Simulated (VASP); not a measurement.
Computed with PBE GGA with D3 dispersion (zero damping), VASP's PBE PAW potentials (set 64) (plane waves; VASP).

A VASP calculation is set up with these files.

**POSCAR**
```
Yb
1
    0.0000000000     2.6490710216     2.6490710216
    2.6490710216     0.0000000000     2.6490710216
    2.6490710216     2.6490710216    -0.0000000000
Yb
1
Direct
  0.0000000000   0.0000000000   1.0000000000
```

**INCAR**
```
! general
SYSTEM  = Yb
PREC    = Accurate
ENCUT   = 520
LREAL   = F
LASPH   = T

! electronic loop
EDIFF   = 1E-6
NELM    = 100
ALGO    = Normal
LMAXMIX = 6

! smearing
ISMEAR  = 0
SIGMA   = 0.05

! functional
GGA     = PE
IVDW    = 11

! ions
IBRION  = 2
NSW     = 60
ISIF    = 3
EDIFFG  = -0.01

! output
LWAVE   = F
LCHARG  = F
```

**KPOINTS**
```
Regular mesh
0
gamma
 8 8 8
```

POTCAR, in this order: Yb_2 (PBE.64 set). Program: vasp_std.

Output

File OSZICAR:
```
       N       E                     dE             d eps       ncg     rms          rms(c)
DAV:   1     0.303615469496E+01    0.30362E+01   -0.44698E+03   488   0.882E+02
DAV:   2    -0.142755521597E+01   -0.44637E+01   -0.44625E+01   592   0.521E+01
DAV:   3    -0.145154149568E+01   -0.23986E-01   -0.23982E-01   656   0.422E+00
DAV:   4    -0.145158232552E+01   -0.40830E-04   -0.40830E-04   648   0.153E-01
DAV:   5    -0.145158233808E+01   -0.12562E-07   -0.12592E-07   592   0.310E-03    0.822E+00
DAV:   6    -0.146035311506E+01   -0.87708E-02   -0.10220E-03   592   0.300E-01    0.493E+00
DAV:   7    -0.146538689516E+01   -0.50338E-02   -0.21869E-03   576   0.462E-01    0.487E-02
DAV:   8    -0.146538143247E+01    0.54627E-05   -0.44149E-05   512   0.669E-02    0.173E-02
DAV:   9    -0.146538200729E+01   -0.57482E-06   -0.56929E-06   640   0.241E-02
   1 F= -.17306369E+01 E0= -.17305264E+01  d E =-.173064E+01
```

**OUTCAR**
```
------------------------ aborting loop because EDIFF is reached ----------------------------------------
 Edisp (eV)   -0.26525
  FORCE on cell =-STRESS in cart. coord.  units (eV):
  Direction    XX          YY          ZZ          XY          YZ          ZX
  --------------------------------------------------------------------------------------
  Total      -0.00279    -0.00279    -0.00279    -0.00000     0.00000    -0.00000
  in kB      -0.12013    -0.12013    -0.12013    -0.00000     0.00000    -0.00000
  external pressure =       -0.12 kB  Pullay stress =        0.00 kB
  volume of cell :       37.18
      direct lattice vectors                 reciprocal lattice vectors
     0.000000000  2.649071022  2.649071022    -0.188745411  0.188745411  0.188745411
     2.649071022  0.000000000  2.649071022     0.188745411 -0.188745411  0.188745411
     2.649071022  2.649071022  0.000000000     0.188745411  0.188745411 -0.188745411
 POSITION                                       TOTAL-FORCE (eV/Angst)
 -----------------------------------------------------------------------------------
      0.00000      0.00000      0.00000         0.000000      0.000000      0.000000
 -----------------------------------------------------------------------------------
    total drift:                               -0.000000     -0.000000     -0.000000
  FREE ENERGIE OF THE ION-ELECTRON SYSTEM (eV)
  ---------------------------------------------------
  free  energy   TOTEN  =        -1.7306369144 eV

  energy  without entropy=       -1.7304158115  energy(sigma->0) =       -1.73052636

 reached required accuracy - stopping structural energy minimisation
```
(Selected blocks of OUTCAR.)

**OUTCAR**
```
 val. band max:        1.6523705739   @ k =  -0.2500   0.5000   0.2500

 cond. band min:       1.7846048977   @ k =  -0.3750   0.2500   0.1250


 Fermi energy:         1.7076425984

 k-point     1 :       0.0000    0.0000    0.0000
  band No.  band energies     occupation
      1     -21.2885      2.00000
      2     -21.2885      2.00000
      3     -21.2885      2.00000
      4      -3.3951      2.00000
      5       4.7998      0.00000
      6       4.7998      0.00000
      7       4.7998      0.00000
      8       6.9581      0.00000

 k-point     2 :       0.1250    0.0000    0.0000
  band No.  band energies     occupation
      1     -21.3398      2.00000
      2     -21.2952      2.00000
      3     -21.2952      2.00000
      4      -3.0419      2.00000
      5       4.2799      0.00000
      6       4.9527      0.00000
      7       4.9527      0.00000
      8       6.7419      0.00000

 k-point     3 :       0.2500    0.0000    0.0000
  band No.  band energies     occupation
      1     -21.4608      2.00000
      2     -21.3114      2.00000
      3     -21.3114      2.00000
      4      -2.0737      2.00000
      5       3.3171      0.00000
      6       5.0076      0.00000
      7       5.0076      0.00000
      8       6.8508      0.00000

 k-point     4 :       0.3750    0.0000    0.0000
  band No.  band energies     occupation
      1     -21.5782      2.00000
      2     -21.3275      2.00000
      3     -21.3275      2.00000
      4      -0.8048      2.00000
      5       2.4495      0.00000
      6       4.7062      0.00000
      7       4.7062      0.00000
      8       7.8217      0.00000

 k-point     5 :       0.5000    0.0000    0.0000
  band No.  band energies     occupation
      1     -21.6258      2.00000
      2     -21.3342      2.00000
      3     -21.3342      2.00000
      4      -0.0474      2.00000
      5       1.9750      0.00000
      6       4.5539      0.00000
      7       4.5539      0.00000
...
```

The 4f electrons are frozen in the core of the lanthanide potential, so the 4f levels are missing from the bands. The full 4f shell of divalent Yb carries no moment. The gap between the printed band edges is only that of the 8×8×8 mesh, which can miss band crossings: real fcc Yb is a metal at ambient pressure.

The compound is Yb in the fcc structure. It was relaxed first, which changed the volume by -10 %. The start is the result of an earlier pass.
